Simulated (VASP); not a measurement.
# WSeS in VASP: single point with PBEsol+D4

Aim: the single point of WSeS with PBEsol+D4.

All numbers are computed with VASP 6.6.1; they aren't measurements. Logs are shortened: lines on timing, memory, paths and dates and some standing lists are left out, and cuts for length are marked.

### 1 The slab as given

The cell holds a slab with vacuum, 3 atoms: a = 3.193 Å, b = 3.193 Å, c = 21.400 Å, α = 90.00°, β = 90.00°, γ = 120.00°.

The cell was built by a generator and needn't be a form met in nature.

### 2 Single point, PBEsol+D4

The input, INCAR:

```
SYSTEM = WSeS
PREC     = Accurate       ! precision mode
ENCUT    = 520            ! plane-wave cutoff, eV
EDIFF    = 1E-6           ! SCF threshold, eV
ISMEAR   = 0              ! smearing method
SIGMA    = 0.04           ! smearing width, eV
LREAL    = .FALSE.        ! projectors in reciprocal space
LASPH    = .TRUE.         ! aspherical terms in the spheres
NELM     = 100            ! most SCF steps
ALGO     = Normal         ! electronic algorithm
ISIF     = 2              ! what is computed and relaxed
LWAVE    = .FALSE.        ! write WAVECAR
LCHARG   = .TRUE.         ! write CHGCAR
LDIPOL   = .TRUE.       
IDIPOL   = 3            
DIPOL    = 0.5 0.5 0.417
GGA      = PS             ! functional
IVDW     = 13             ! dispersion correction
LELF     = .TRUE.         ! ELF
LVHAR    = .TRUE.       
LVACPOTAV= .TRUE.       
NBANDS   = 20             ! bands
```

The input, KPOINTS:

```
Automatic mesh
0
G
  12 12 1
  0 0 0
```

The input, POSCAR:

```
WSeS
1.0
    3.1925110286      0.0000000000      0.0000000000
   -1.5962555143      2.7647956526      0.0000000000
    0.0000000000      0.0000000000     21.4000000000
S W Se
1 1 1
Direct
    0.6666666667      0.3333333333      0.3428297529
    0.3333333333      0.6666666667      0.4146289693
    0.6666666667      0.3333333333      0.4945093708
```

Potentials or basis: VASP PAW PBE potentials, release 64 (S, W_sv, Se).

Launch:

```bash
cat potpaw_PBE.64/S/POTCAR potpaw_PBE.64/W_sv/POTCAR potpaw_PBE.64/Se/POTCAR > POTCAR
mpirun -np 1 vasp_std > vasp.out
```

OUTCAR:

```text
SYSTEM = WSeS
   PREC = Accurate
   ENCUT = 520
   EDIFF = 1E-6
   ISMEAR = 0
   LREAL = .FALSE.
   LASPH = .TRUE.
   NELM = 100
   ISIF = 2
   GGA = PS
   IVDW = 13

 ion  position               nearest neighbor table
   1  0.667  0.333  0.343-   2 2.40   2 2.40   2 2.40
   2  0.333  0.667  0.415-   1 2.40   1 2.40   1 2.40   3 2.51   3 2.51   3 2.51
   3  0.667  0.333  0.495-   2 2.51   2 2.51   2 2.51

  LATTYP: Found a hexagonal cell.
 ALAT       =     3.1925110286
 C/A-ratio  =     6.7031874936

  Lattice vectors:

 A1 = (   3.1925110286,   0.0000000000,   0.0000000000)
 A2 = (  -1.5962555143,   2.7647956526,   0.0000000000)
 A3 = (   0.0000000000,   0.0000000000,  21.4000000000)

Analysis of symmetry for initial positions (statically):
=====================================================================
 Subroutine PRICEL returns:
 Original cell was already a primitive cell.

 Routine SETGRP: Setting up the symmetry group for a
 hexagonal supercell.

 Subroutine GETGRP returns: Found  6 space group operations
 (whereof  6 operations were pure point group operations)
 out of a pool of 24 trial point group operations.

The static configuration has the point symmetry C_3v.

Analysis of symmetry for dynamics (positions and initial velocities):
=====================================================================
 Subroutine PRICEL returns:
 Original cell was already a primitive cell.

 Routine SETGRP: Setting up the symmetry group for a
 hexagonal supercell.

 Subroutine GETGRP returns: Found  6 space group operations
 (whereof  6 operations were pure point group operations)
 out of a pool of 24 trial point group operations.

The dynamic configuration has the point symmetry C_3v.

 Subroutine INISYM returns: Found  6 space group operations
 (whereof  6 operations are pure point group operations),
 and found     1 'primitive' translations

----------------------------------------------------------------------------------------

                                     Primitive cell

  volume of cell :     188.8901

  direct lattice vectors                    reciprocal lattice vectors
     3.192511029  0.000000000  0.000000000     0.313233060  0.180845192  0.000000000
    -1.596255514  2.764795653  0.000000000     0.000000000  0.361690384  0.000000000
     0.000000000  0.000000000 21.400000000     0.000000000  0.000000000  0.046728972

  length of vectors
     3.192511029  3.192511029 21.400000000     0.361690384  0.361690384  0.046728972

  position of ions in fractional coordinates (direct lattice)
     0.666666667  0.333333333  0.342829753
     0.333333333  0.666666667  0.414628969
     0.666666667  0.333333333  0.494509371

  ion indices of the primitive-cell ions
   primitive index   ion index
                 1           1
                 2           2
                 3           3

----------------------------------------------------------------------------------------

 KPOINTS: Automatic mesh

Automatic generation of k-mesh.
 Grid dimensions read from file:
 generate k-points for:   12   12    1

 Generating k-lattice:

  Cartesian coordinates                     Fractional coordinates (reciprocal lattice)
     0.026102755  0.015070433  0.000000000     0.083333333  0.000000000  0.000000000
     0.000000000  0.030140865  0.000000000     0.000000000  0.083333333  0.000000000
     0.000000000  0.000000000  0.046728972     0.000000000  0.000000000  1.000000000

  Length of vectors
     0.030140865  0.030140865  0.046728972

  Shift w.r.t. Gamma in fractional coordinates (k-lattice)
     0.000000000  0.000000000  0.000000000

 Subroutine IBZKPT returns following result:
 ===========================================

 Found     19 irreducible k-points:

 Following reciprocal coordinates:
            Coordinates               Weight
  0.000000  0.000000  0.000000      1.000000
  0.083333  0.000000  0.000000      6.000000
  0.166667  0.000000  0.000000      6.000000
  0.250000  0.000000  0.000000      6.000000
  0.333333  0.000000  0.000000      6.000000
  0.416667  0.000000  0.000000      6.000000
[... 11 lines left out ...]
  0.333333  0.250000  0.000000     12.000000
  0.333333  0.333333  0.000000      2.000000
   k-points           NKPTS =     19   k-points in BZ     NKDIM =     19   number of bands    NBANDS=     20
   number of dos      NEDOS =    301   number of ions     NIONS =      3
   total plane-waves  NPLWV =  92160
   dimension x,y,z NGX =    24 NGY =   24 NGZ =  160
   dimension x,y,z NGXF=    48 NGYF=   48 NGZF=  320
   ions per type =               1   1   1
   NGX,Y,Z   is equivalent  to a cutoff of  12.50, 12.50, 12.43 a.u.
   NGXF,Y,Z  is equivalent  to a cutoff of  25.00, 25.00, 24.86 a.u.
 SYSTEM =  WSeS
   PREC   = accura    normal or accurate (medium, high low for compatibility)
   ISTART =      0    job   : 0-new  1-cont  2-samecut
   ICHARG =      2    charge: 1-file 2-atom 10-const
   ISPIN  =      1    spin polarized calculation?
   LNONCOLLINEAR =      F non collinear calculations
   LSORBIT =      F    spin-orbit coupling
   LASPH  =      T    aspherical Exc in radial PAW
   ENCUT  =  520.0 eV  38.22 Ry    6.18 a.u.   5.94  5.94 39.79*2*pi/ulx,y,z
   NELM   =    100;   NELMIN=  2; NELMDL= -5     # of ELM steps
   EDIFF  = 0.1E-05   stopping-criterion for ELM
   LREAL  =      F    real-space projection
   EDIFFG = 0.1E-04   stopping-criterion for IOM
   NSW    =      0    number of steps for IOM
   IBRION =     -1    ionic relax: 0-MD 1-quasi-New 2-CG
   NFREE  =      0    steps in history (QN), initial steepest desc. (CG)
   ISIF   =      2    stress and relaxation
   ISYM   =      2    0-nonsym 1-usesym 2-fastsym
   POTIM  = 0.5000    time-step for ionic-motion
   TEBEG  =    0.0;   TEEND  =   0.0 temperature during run
   PSTRESS=    0.0 pullay stress
   NELECT =      26.0000    total number of electrons
   NUPDOWN=      -1.0000    fix difference up-down
   EMIN   =  10.00;   EMAX   =-10.00  energy-range for DOS
   EFERMI =   0.00;   METHOD = LEGACY
   ISMEAR =     0;   SIGMA  =   0.04  broadening in eV -4-tet -1-fermi 0-gaus
   EFERMI_NEDOS =   21; number of points for ismear=-14 and -15
   IALGO  =     38    algorithm
   IMIX   =      4    mixing-type and parameters
     AMIX     =   0.40;   BMIX     =  1.00
     AMIX_MAG =   1.60;   BMIX_MAG =  1.00
  volume/ion in A,a.u.               =      62.96       424.90
  Fermi-wavevector in a.u.,A,eV,Ry     =   0.845271  1.597331  9.721143  0.714484
  Thomas-Fermi vector in A             =   1.960433
   LORBIT       =      0    0 simple, 1 ext, 2 COOP (PROOUT), +10 PAW based schemes
   GGA     = PS    functional components
   LHFCALC =     F    Hartree Fock is set to
   AEXX    =    0.0000 exact exchange contribution
   IVDW    =    13    specifies the selected vdW correction
   LEPSILON=     F    determine dielectric tensor
   LRPA    =     F    only Hartree local field effects (RPA)
 non-spin polarized calculation
 Gauss-broadening in eV      SIGMA  =   0.04
  energy-cutoff  :      520.00
  volume of cell :      188.89
 maximum number of plane-waves:      5136
 NGX is ok and might be reduce to    24
   NGX = 11   NGY = 11   NGZ = 79

 number of electron      26.0000003 magnetization

 dipolmoment           0.000000      0.000000     -0.033264 electrons x Angstroem

 Free energy of the ion-electron system (eV)
  ---------------------------------------------------
  ext. energy  EPLUGINS =         0.00000000
  ---------------------------------------------------
  free energy    TOTEN  =       -24.21104756 eV

  energy without entropy =      -24.21104756  energy(sigma->0) =      -24.21104756

 E-fermi :  -1.6072     XC(G=0):  -3.7614

 val. band max:       -1.9188587728   @ k =   0.3333   0.3333   0.0000
 cond. band min:      -0.1074730135   @ k =   0.1667   0.1667   0.0000
 fundamental gap:      1.8113857593
 Fermi energy:        -1.6072149551

 k-point     1 :       0.0000    0.0000    0.0000
  band No.  band energies     occupation
      1     -75.7919      2.00000
      2     -40.0787      2.00000
      3     -39.8880      2.00000
      4     -39.8880      2.00000
      5     -16.8936      2.00000
      6     -15.3158      2.00000
[... 12 lines left out ...]
     19       3.3973      0.00000
     20       3.5364      0.00000

 k-point     2 :       0.0833    0.0000    0.0000
  band No.  band energies     occupation
      1     -75.7908      2.00000
      2     -40.0746      2.00000
      3     -39.9102      2.00000
      4     -39.8931      2.00000
      5     -16.7773      2.00000
      6     -15.2630      2.00000
[... 12 lines left out ...]
     19       3.6528      0.00000
     20       3.7291      0.00000

 k-point     3 :       0.1667    0.0000    0.0000
  band No.  band energies     occupation
      1     -75.7878      2.00000
      2     -40.0633      2.00000
      3     -39.9706      2.00000
      4     -39.9072      2.00000
      5     -16.4439      2.00000
      6     -15.1128      2.00000
[... 12 lines left out ...]
     19       4.0656      0.00000
     20       4.2189      0.00000

 k-point     4 :       0.2500    0.0000    0.0000
  band No.  band energies     occupation
      1     -75.7838      2.00000
      2     -40.0523      2.00000
      3     -40.0477      2.00000
      4     -39.9264      2.00000
      5     -15.9419      2.00000
      6     -14.8908      2.00000
[... 314 lines left out ...]
 k-point    18 :       0.3333    0.2500    0.0000
  band No.  band energies     occupation
      1     -75.7743      2.00000
      2     -40.1561      2.00000
      3     -40.0587      2.00000
      4     -40.0111      2.00000
      5     -14.4219      2.00000
      6     -14.2118      2.00000
[... 12 lines left out ...]
     19       5.6467      0.00000
     20       6.9728      0.00000

 k-point    19 :       0.3333    0.3333    0.0000
  band No.  band energies     occupation
      1     -75.7737      2.00000
      2     -40.1304      2.00000
      3     -40.0980      2.00000
      4     -40.0090      2.00000
      5     -14.3250      2.00000
      6     -14.1557      2.00000
[... 12 lines left out ...]
     19       5.0245      0.00000
     20       7.2584      0.00000

------------------------ aborting loop because EDIFF is reached ----------------------------------------

  DFT-D4 for vdW energy calculation

  Edisp (eV):   -0.55491

  FORCE on cell =-STRESS in cart. coord.  units (eV):
  Direction    XX          YY          ZZ          XY          YZ          ZX
  --------------------------------------------------------------------------------------
  -------------------------------------------------------------------------------------
  Total       0.00378     0.00378     0.12426     0.00000    -0.00000     0.00000
  in kB       0.03206     0.03206     1.05402     0.00000    -0.00000     0.00000
  external pressure =        0.37 kB  Pullay stress =        0.00 kB

 VOLUME and BASIS-vectors are now :
 -----------------------------------------------------------------------------
  energy-cutoff  :      520.00
  volume of cell :      188.89
      direct lattice vectors                 reciprocal lattice vectors
     3.192511029  0.000000000  0.000000000     0.313233060  0.180845192  0.000000000
    -1.596255514  2.764795653  0.000000000     0.000000000  0.361690384  0.000000000
     0.000000000  0.000000000 21.400000000     0.000000000  0.000000000  0.046728972

 POSITION                                       TOTAL-FORCE (eV/Angst)
 -----------------------------------------------------------------------------------
      1.59626      0.92160      7.33656         0.000000      0.000000     -0.022320
     -0.00000      1.84320      8.87306        -0.000000     -0.000000     -0.038695
      1.59626      0.92160     10.58250        -0.000000      0.000000      0.061016
 -----------------------------------------------------------------------------------
    total drift:                                0.000000      0.000000     -0.000247

  FREE ENERGIE OF THE ION-ELECTRON SYSTEM (eV)
  ---------------------------------------------------
  free  energy   TOTEN  =       -24.7659536393 eV

  energy  without entropy=      -24.7659536393  energy(sigma->0) =      -24.76595364

 vacuum level on the upper side and lower side of the slab         3.172         3.855
```

It took 54 s on 1 thread of Intel Xeon 6975P-C (Granite Rapids), shared host; peak memory 0.32 GiB.

What came out:

```yaml
Free_energy: -24.7660 eV
Largest_force: 0.061 eV/Å
Band_gap_on_the_k_mesh: 1.81 eV, indirect (least direct gap 1.89 eV)
Dispersion_energy_per_atom: -0.185 eV
Ionisation_potential_of_the_upper_face: 5.09 eV
```

Forces in eV/Å, atoms in the order of the input:
```
S    0.000  0.000 -0.022
W    0.000  0.000 -0.039
Se   0.000  0.000  0.061
```

Caveat: the PAW data sets were made with another functional, which shifts forces and pressure a little; spin-orbit coupling is left out, which moves the levels of the heavy elements. PBEsol gaps usually lie below the measured ones, often by a third to a half.
